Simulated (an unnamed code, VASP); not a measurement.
# TiC (TiC strained to the junction's net) in two plane-wave programs

Wanted: the spread between two codes on one cell, functional and k mesh. The cell is generated by rule, not measured, and may not be a known phase. The structure shown is the end of the unnamed-code relaxation below.

Main program and level: unnamed code; plane waves, with VASP 6.6.1 beside it; PBE.

## Step 1: Starting point

The structure is trigonal, space group R-3m (No. 166). Conventional cell: a = 3.168 Å, b = 3.168 Å, c = 7.357 Å, α = 90.00°, β = 90.00°, γ = 120.00°. Ti has 6 C at 2.20 Å nearest. Nearest to C lie 6 Ti at 2.20 Å. Farther neighbours are not listed.

## Step 2: unnamed code: relaxation, PBE

The unnamed code runs on its default PAW (the set named soft_2) files.

This run makes the geometry at which the two programs are then compared.

The input, input.yaml:

```yaml
crystal:
  lattice:
    - [3.168, 0.0, 0.0]
    - [-1.584, 2.7435684792, 0.0]
    - [0.0, 0.0, 7.3176375409]
  atoms:
    - { symbol: Ti, position: [0.0, 0.0, 0.0] }
    - { symbol: C, position: [0.3333333333, 0.6666666667, 0.1666666667] }
    - { symbol: Ti, position: [0.6666666667, 0.3333333333, 0.3333333333] }
    - { symbol: C, position: [0.0, 0.0, 0.5] }
    - { symbol: Ti, position: [0.3333333333, 0.6666666667, 0.6666666667] }
    - { symbol: C, position: [0.6666666667, 0.3333333333, 0.8333333333] }
kpoints:
  mp_grid: { grid: [12, 12, 4] }
scf:
  occupations: { method: fermi_dirac, width: 0.1 }
  max_iter: 150
hamiltonian:
  xc: pbe
relax:
  f_tol: 0.01
  max_steps: 40
  cell: { fix: [a, b, angles] }
```

On the command line:

```console
> dft run input.yaml --threads 4 --pin off --max-ram 12288MiB --backend cpu --events-out ev --progress --plain --runs-dir out
```

Numbers of over 12 decimals in the logs are rounded to 6 here.

The log of the run:

```text
Engine: dft, x86_64-unknown-linux-gnu
Pseudopotentials: kind: paw
Pseudopotential: Ti, paw, valence charge 12, recommended cutoff 420 eV (normal), Ti.paw
Pseudopotential: C, paw, valence charge 4, recommended cutoff 420 eV (normal), C.paw
Functional definition: PBE
  parameter kappa = 0.804
  parameter beta = 0.066725
  exchange = pbe_x(kappa = kappa, mu = beta*pi^2/3)
  correlation = pbe_c(beta = beta)
Crystal: 6 atoms, lattice volume = 63.602 Å³
Basis set: ecut = 420 eV, 1225 PW (Γ), exchange–correlation on 48×48×100 points (8 copies of the dense FFT grid, shifted against one another)
Bands: 30, of which v1, the nominal top of the filled ones, is band 24 counted from 1 (23 counted from 0)
Symmetry: 36 space group operations
Space group: R-3m (ITA 166), of the structure as read, at distance tolerance 4.0e-5 Å
k-points: 69 of 576
Non-local potential: Ti, projectors of the file, l = 0: 3, l = 1: 2, l = 2: 3, l = 3: 1
Non-local potential: C, projectors of the file, l = 0: 2, l = 1: 2, l = 2: 1
PAW form: soft (Blöchl's): semilocal exchange-correlation on the pseudo side does not see the compensation charge
PAW one-centre angular grid: Ti, 590 points (default); XC on 64 Gauss nodes
PAW one-centre angular grid: C, 110 points (default); XC on 64 Gauss nodes
Initial density: superposition of atomic densities (neutral atoms: chi_scale 0, normalization atom), corrected by the library's trained network
Initial wavefunctions: pseudopotential atomic-orbital guess
Functional: x = pbe(κ = 0.804, μ = 0.219515), c = pbe(β = 0.066725)
SCF iter   1: F=—  HF=-8256.612592 eV  |F-HF|=—  |Δ(HF+E_count)|=         —  Δρ=3.85e-3  dr2=6.29e-3  ethr=1.77e-3  ⟨swp⟩=4.0  Hψ=7799  notcnv=0
preconditioner: auto → Kerker (q_TF=auto, 2.603 Å⁻¹)  [metal: Δε(μ)=0.139 eV  Ē_g=6.530 eV  σ=0.100 eV  W_gap=0.33  n_scr=24 (ndim 8)  ℏωp=22.8 eV  f_vac=0.000  D(μ)=0.94/eV (n_scr^D=2)]
SCF iter   2: F=—  HF=-8256.611454 eV  |F-HF|=—  |Δ(HF+E_count)|=   1.14e-3  Δρ=1.85e-3  dr2=9.78e-4  ethr=1.31e-5  ⟨swp⟩=2.3  Hψ=3250  notcnv=0
SCF iter   3: F=—  HF=-8256.611485 eV  |F-HF|=—  |Δ(HF+E_count)|=   3.17e-5  Δρ=1.03e-3  dr2=3.09e-4  ethr=2.04e-6  ⟨swp⟩=2.0  Hψ=2500  notcnv=0
SCF iter   4: F=—  HF=-8256.611495 eV  |F-HF|=—  |Δ(HF+E_count)|=   9.54e-6  Δρ=1.32e-4  dr2=9.03e-6  ethr=6.43e-7  ⟨swp⟩=2.1  Hψ=2542  notcnv=0
SCF iter   5: F=—  HF=-8256.611489 eV  |F-HF|=—  |Δ(HF+E_count)|=   6.12e-6  Δρ=2.58e-5  dr2=2.41e-7  ethr=1.88e-8  ⟨swp⟩=2.0  Hψ=2894  notcnv=0
SCF iter   6: F=-8256.611489 eV  HF=-8256.611489 eV  |F-HF|=2.78e-9  |Δ(HF+E_count)|=   1.46e-9  Δρ=8.46e-6  dr2=3.02e-8  ethr=2.08e-10  ⟨swp⟩=4.0  Hψ=6245  notcnv=0
SCF 1 converged in 6 iterations: F = -8256.611489 eV  dr2 = 3.02e-8
  greatest PAW one-centre occupation: 0.999 electrons in one spin orbital (limit 2), on the Ti atom at site 4 (counted from 0), in its partial waves of l = 0
relax step   1: F+E_penalty+E_count = -8256.61148892 eV  Δ(F+E_penalty+E_count) = +0.000e0 eV  max|allowed force component| = 7.874e-26 eV/Å  Δτ_max = 0.0000 Å  P = -9.521 GPa  Ω = 63.602 Å³  fix = [a, b, alpha, beta, gamma]  reactions: a -15.369, b -15.369 GPa  (6 SCF iters, dr2 threshold 1.00e-7 eV, accepted)
[...]
relax step   2: F+E_penalty+E_count = -8256.61273130 eV  Δ(F+E_penalty+E_count) = -1.242e-3 eV  max|allowed force component| = 4.076e-26 eV/Å  Δτ_max = 0.0000 Å  P = -11.051 GPa  Ω = 64.067 Å³  energy of the carried Pulay correction = -7.318e-4 eV  fix = [a, b, alpha, beta, gamma]  reactions: a -16.174, b -16.174 GPa  (5 SCF iters, dr2 threshold 6.00e-7 eV, accepted)
[...]
relax step   3: F+E_penalty+E_count = -8256.61324559 eV  Δ(F+E_penalty+E_count) = -5.143e-4 eV  max|allowed force component| = 5.976e-26 eV/Å  Δτ_max = 0.0000 Å  P = -10.644 GPa  Ω = 63.942 Å³  energy of the carried Pulay correction = -5.350e-4 eV  fix = [a, b, alpha, beta, gamma]  reactions: a -15.963, b -15.963 GPa  (4 SCF iters, dr2 threshold 6.00e-7 eV, accepted)
[...]
relax step   4: F+E_penalty+E_count = -8256.61384609 eV  Δ(F+E_penalty+E_count) = -6.005e-4 eV  max|allowed force component| = 5.258e-26 eV/Å  Δτ_max = 0.0000 Å  P = -10.634 GPa  Ω = 63.942 Å³  fix = [a, b, alpha, beta, gamma]  reactions: a -15.958, b -15.958 GPa  stress off target by 1.39e-2 GPa on what of the cell is left free  SCF on the basis re-selected at this cell (its energy is not comparable with the rows above)  (5 SCF iters)
basis re-selected at this cell: Δ(F+E_penalty+E_count) = -6.005e-4 eV, ΔP = +0.010 GPa vs the last step (what re-selecting the basis moved, of the pressure what is left beyond the Pulay correction that the steps carried, after the strain that the cell walked since its last selection, with what the two solves' SCF thresholds leave and, on support functions, any second-order correction that the steps lacked; it is no m [...]
SCF converged after 5 iterations
Free energy (F): -8256.613846 eV
Harris-Foulkes:  -8256.613846 eV  (|F-HF|=8.00e-11)
Internal energy: -8256.582013 eV  (E = F + TS)
E sigma→0 (E₀):  -8256.597930 eV
Entropy (-TS):   -0.031833 eV (-5.305 meV/atom)
Fermi energy:    13.932677 eV
--- Per-component energies (eV) ---
  E_band       = -371.753044
  E_kinetic    = 1078.244216
  E_local      = -2412.250011  (includes V_loc(G=0)·N_el)
  E_nonlocal   = 95.459348
  E_hartree    = 969.950666
  E_xc         = -439.620276
  E_vxc        = -548.752187  (∫ρ·V_xc dr)
  E_paw        = -3434.792787  (= ΣΔE_a)
  E_vpaw       = -524.356088  (= ΣTr[D̂ρ^β])
  E_aug_tail   = 0.000381  (compensation charges beyond the density's cutoff)
  E_ewald      = -4113.573552
  E_smearing   = -0.031833  (= −TS)
  E_closure    = -0.000000  (closes the sum)
  Σ components = -8256.613846   (vs F -8256.613846, Δ=0.00e0)
--- Forces (eV/Å), atoms counted from 1 ---
  atom   1  Ti     0.00000000     0.00000000     0.00000000
  atom   2  C     -0.00000000     0.00000000     0.00000000
  atom   3  Ti    -0.00000000     0.00000000    -0.00000000
  atom   4  C     -0.00000000     0.00000000     0.00000000
  atom   5  Ti     0.00000000     0.00000000     0.00000000
  atom   6  C      0.00000000    -0.00000000     0.00000000
  max |Σ_I F_I| component: 2.19e-27 eV/Å
--- Stress (GPa, compression-positive) ---
      -15.958401       0.000000       0.000000
       -0.000000     -15.958401       0.000000
        0.000000       0.000000       0.013910
  P = ⅓ Tr σ = -10.6343 GPa (-106.343 kbar)
--- Relaxed structure (3 steps of the walk, 3 accepted, 1 SCFs on fresh bases) ---
  F+E_penalty+E_count = -8256.61384609 eV   max|allowed force component| = 5.258e-26 eV/Å   (the final SCF, on the basis selected at the relaxed cell)
  cell:  # Å, volume = 63.9415 Å³
    - [3.168000, 0, 0]
    - [-1.584000, 2.743568, 0]
    - [0, 0, 7.356680]
  atoms:
    - { symbol: Ti, position: [0, 0, 0] }
    - { symbol: C, position: [0.333333, 0.666667, 0.166667] }
    - { symbol: Ti, position: [0.666667, 0.333333, 0.333333] }
    - { symbol: C, position: [0, 0, 0.500000] }
    - { symbol: Ti, position: [0.333333, 0.666667, 0.666667] }
    - { symbol: C, position: [0.666667, 0.333333, 0.833333] }
```

It took 4.1 s on 4 threads of Intel Xeon Platinum 8488C (Sapphire Rapids), shared host; peak memory 0.5 GiB.

Reading the cycles: dr2 is the Hartree energy of the density residual (eV), the measure of convergence; HF is the Harris–Foulkes estimate of the energy, which meets the free energy F at convergence.

## Step 3: VASP: single point, PBE

The same cell, functional, mesh and smearing now go to VASP, with its own data sets.

Lines of VASP's logs that name or quote its potential files are left out.

The input, INCAR:

```
SYSTEM = TiC
PREC = Accurate
ENCUT = 600
EDIFF = 1E-06
NELM = 120
ISMEAR = -1
SIGMA = 0.1
LREAL = .FALSE.
ALGO = Normal
GGA = PE
NBANDS = 30
LASPH = .TRUE.
LORBIT = 11
LWAVE = .FALSE.
LCHARG = .FALSE.
ISIF = 2
GGA_COMPAT = .FALSE.
KPAR = 2
```

The input, POSCAR:

```
TiC
1.0
    3.1680000000      0.0000000000      0.0000000000
   -1.5840000000      2.7435684792      0.0000000000
    0.0000000000      0.0000000000      7.3566801470
Ti C
3 3
Direct
    0.0000000000      0.0000000000      0.0000000000
    0.6666666667      0.3333333333      0.3333333333
    0.3333333333      0.6666666667      0.6666666667
    0.3333333333      0.6666666667      0.1666666667
    0.0000000000      0.0000000000      0.5000000000
    0.6666666667      0.3333333333      0.8333333333
```

The input, KPOINTS:

```
Automatic mesh
0
Gamma
12 12 4
0 0 0
```

PAW data sets: Ti_sv and C (PBE family, release 64).

On the command line:

```console
> mpirun -np 2 vasp_std
```

The log of the run:

```text
[banner, memory and clock lines left out]
running    2 mpi-ranks, on    1 nodes
 distrk:  each k-point on    1 cores,    2 groups
 distr:  one band on    1 cores,    1 groups

 POSCAR found type information on POSCAR TiC
 POSCAR found :  2 types and       6 ions
 LDA part: xc-table for (Slater+PW92), standard interpolation
 POSCAR, INCAR and KPOINTS ok, starting setup
 FFT: planning ... GRIDC
 FFT: planning ... GRID_SOFT
 FFT: planning ... GRID
 WAVECAR not read
 entering main loop
       N       E                     dE             d eps       ncg     rms          rms(c)
DAV:   1     0.624171662308E+03    0.62417E+03   -0.25898E+04  4140   0.214E+03
DAV:   2     0.234937910554E+02   -0.60068E+03   -0.58393E+03  4146   0.600E+02
DAV:   3    -0.665907135050E+02   -0.90085E+02   -0.86826E+02  7022   0.187E+02
DAV:   4    -0.728202812947E+02   -0.62296E+01   -0.62077E+01  6148   0.474E+01
DAV:   5    -0.731012252280E+02   -0.28094E+00   -0.28080E+00  6200   0.911E+00    0.302E+01
DAV:   6    -0.580315578942E+02    0.15070E+02   -0.15530E+02  5774   0.841E+01    0.122E+01
DAV:   7    -0.560193982758E+02    0.20122E+01   -0.26200E+01  5782   0.335E+01    0.681E+00
DAV:   8    -0.559337552592E+02    0.85643E-01   -0.19289E+00  5626   0.111E+01    0.174E+00
DAV:   9    -0.559291454951E+02    0.46098E-02   -0.22356E-01  6238   0.359E+00    0.880E-01
DAV:  10    -0.559397958728E+02   -0.10650E-01   -0.89625E-02  5748   0.286E+00    0.740E-01
DAV:  11    -0.559340349942E+02    0.57609E-02   -0.45168E-02  5638   0.184E+00    0.795E-02
DAV:  12    -0.559340716125E+02   -0.36618E-04   -0.14875E-03  5986   0.265E-01    0.490E-02
DAV:  13    -0.559340535246E+02    0.18088E-04   -0.10831E-04  5924   0.602E-02    0.234E-02
DAV:  14    -0.559340514895E+02    0.20351E-05   -0.99625E-06  5042   0.252E-02    0.960E-03
DAV:  15    -0.559340493857E+02    0.21037E-05   -0.17116E-05  5414   0.221E-02    0.644E-03
DAV:  16    -0.559340493205E+02    0.65249E-07   -0.31380E-06  4394   0.120E-02
   1 F= -.55934049E+02 E0= -.55918090E+02  d E =-.319180E-01
```

Hardware: 2 MPI ranks of Intel Xeon 6975P-C (Granite Rapids), shared host.

Parts of OUTCAR (step 3):

```text
ion  position               nearest neighbor table
   1  0.000  0.000  0.000-   4 2.20   6 2.20   6 2.20   4 2.20   6 2.20   4 2.20
   2  0.667  0.333  0.333-   4 2.20   4 2.20   5 2.20   4 2.20   5 2.20   5 2.20
   3  0.333  0.667  0.667-   6 2.20   6 2.20   5 2.20   6 2.20   5 2.20   5 2.20
   4  0.333  0.667  0.167-   2 2.20   2 2.20   1 2.20   2 2.20   1 2.20   1 2.20
   5  0.000  0.000  0.500-   2 2.20   3 2.20   2 2.20   3 2.20   2 2.20   3 2.20
   6  0.667  0.333  0.833-   3 2.20   3 2.20   1 2.20   3 2.20   1 2.20   1 2.20

  LATTYP: Found a hexagonal cell.
 ALAT       =     3.1680000000
 C/A-ratio  =     2.3221843898

 Subroutine GETGRP returns: Found 12 space group operations
 (whereof 12 operations were pure point group operations)

The static configuration has the point symmetry D_3d.

 Found     69 irreducible k-points:

   k-points           NKPTS =     69   k-points in BZ     NKDIM =     69   number of bands    NBANDS=     30

   dimension x,y,z NGX =    28 NGY =   28 NGZ =   60
   dimension x,y,z NGXF=    56 NGYF=   56 NGZF=  120

   ENCUT  =  600.0 eV  44.10 Ry    6.64 a.u.   6.33  6.33 14.69*2*pi/ulx,y,z

   NELECT =      48.0000    total number of electrons

 k-points in reciprocal lattice and weights: Automatic mesh
   0.00000000  0.00000000  0.00000000       0.002
   0.08333333  0.00000000  0.00000000       0.010
   0.16666667  0.00000000  0.00000000       0.010
   0.25000000  0.00000000  0.00000000       0.010
   0.33333333  0.00000000  0.00000000       0.010
   0.41666667  0.00000000  0.00000000       0.010
   0.50000000  0.00000000  0.00000000       0.005
   0.08333333  0.08333333  0.00000000       0.010
   0.16666667  0.08333333  0.00000000       0.021
[...]
0.33333333  0.25000000  0.50000000       0.021
   0.33333333  0.33333333  0.50000000       0.003

 average (electrostatic) potential at core
       1 -71.9030       2 -71.9030       3 -71.9030       4 -45.0299       5 -45.0299
       6 -45.0299

 E-fermi :   8.9014

 k-point     1 :       0.0000    0.0000    0.0000
  band No.  band energies     occupation
    ...
     17       5.0654      2.00000
     18       6.3801      2.00000
     19       6.3801      2.00000
     20       6.3801      2.00000
     21       6.3801      2.00000
     22       9.3614      0.01990
     23       9.3614      0.01990
     24       9.8427      0.00016
     25      10.3431      0.00000
     26      10.3431      0.00000
    ...

 k-point     2 :       0.0833    0.0000    0.0000
  band No.  band energies     occupation
    ...
     19       6.3205      2.00000
     20       6.5163      2.00000
     21       6.5859      2.00000
     22       8.8038      1.45282
     23       8.9964      0.55798
     24       9.2602      0.05382
     25       9.8751      0.00012
     26      10.0815      0.00002
     27      10.6183      0.00000
     28      10.8157      0.00000
    ...

 k-point     3 :       0.1667    0.0000    0.0000
  band No.  band energies     occupation
    ...
     20       6.4860      2.00000
     21       6.9139      2.00000
     22       7.6398      1.99999
     23       8.2869      1.99572
     24       8.3064      1.99480
     25       9.9686      0.00005
     26      10.0726      0.00002
     27      10.2751      0.00000
     28      10.7328      0.00000
     29      11.2886      0.00000
    ...

  Total       -6.2935127     -6.2935127      0.0521826      0.0000000      0.0000000      0.0000000
  in kB     -157.6960610   -157.6960610      1.3075365      0.0000000      0.0000000      0.0000000
  external PRESSURE =    -104.6948618 kB  Pullay stress =       0.0000000 kB

  energy-cutoff  :      600.00
  volume of cell :       63.94
      direct lattice vectors                 reciprocal lattice vectors
     3.168000000  0.000000000  0.000000000     0.315656566  0.182244403  0.000000000
    -1.584000000  2.743568479  0.000000000     0.000000000  0.364488806  0.000000000
     0.000000000  0.000000000  7.356680147     0.000000000  0.000000000  0.135930879

 POSITION                                       TOTAL-FORCE (eV/Angst)
 -----------------------------------------------------------------------------------
      0.00000      0.00000      0.00000        -0.000000     -0.000000      0.000000
      1.58400      0.91452      2.45223        -0.000000      0.000000      0.000000
     -0.00000      1.82905      4.90445         0.000000     -0.000000      0.000000
     -0.00000      1.82905      1.22611         0.000000     -0.000000      0.000000
      0.00000      0.00000      3.67834         0.000000     -0.000000      0.000000
      1.58400      0.91452      6.13057        -0.000000     -0.000000     -0.000000
 -----------------------------------------------------------------------------------
    total drift:                               -0.000000      0.000000      0.000000

  FREE ENERGIE OF THE ION-ELECTRON SYSTEM (eV)
  ---------------------------------------------------
  free  energy   TOTEN  =       -55.9340493205 eV

  energy  without entropy=      -55.9021313484  energy(sigma->0) =      -55.91809033

 total charge
# of ion       s       p       d       tot
------------------------------------------
    1        2.189   6.221   1.901  10.310
    2        2.189   6.221   1.901  10.310
    3        2.189   6.221   1.901  10.310
    4        0.889   1.474   0.000   2.364
    5        0.889   1.474   0.000   2.364
    6        0.889   1.474   0.000   2.364
--------------------------------------------------
tot          9.234  23.087   5.702  38.023

[... 3 further parts left out ...]
```

The run ends at a pressure of -10.47 GPa.

## Step 4: Comparison

Known differences besides the potentials themselves: the cutoff is 420 eV in the unnamed code and 600 eV in VASP; the unnamed code's pressure holds a Pulay correction, VASP's none. Total energies have different zeros and are not compared.

The two programs side by side:

```
      quantity  unnamed   VASP  difference
pressure (GPa)  -10.63  -10.47       -0.16
```

## Step 5: Results

```yaml
difference_in_pressure_single_point_pbe: -0.16 GPa
```

In words: The difference in pressure is -0.16 GPa (single point, PBE), within the 1 GPa picked in this series as the mark of a large difference. How closely two codes agree says nothing of how well the functional describes the real material.

[Lines on the potential files, build, host, timing and source positions are cut from VASP's logs without a mark.]

[Logs are printed without paths, hosts, clocks, repeated set-up lines and the standing remarks that a program may print on its own settings, such as how far it seeks lower states.]

[Hosts, paths, dates, database ids (printed as entryN), source tags and the programs' standing remarks are cut or masked in the printed files.]

[VASP runs that did not converge can be left out without a line of their own.]
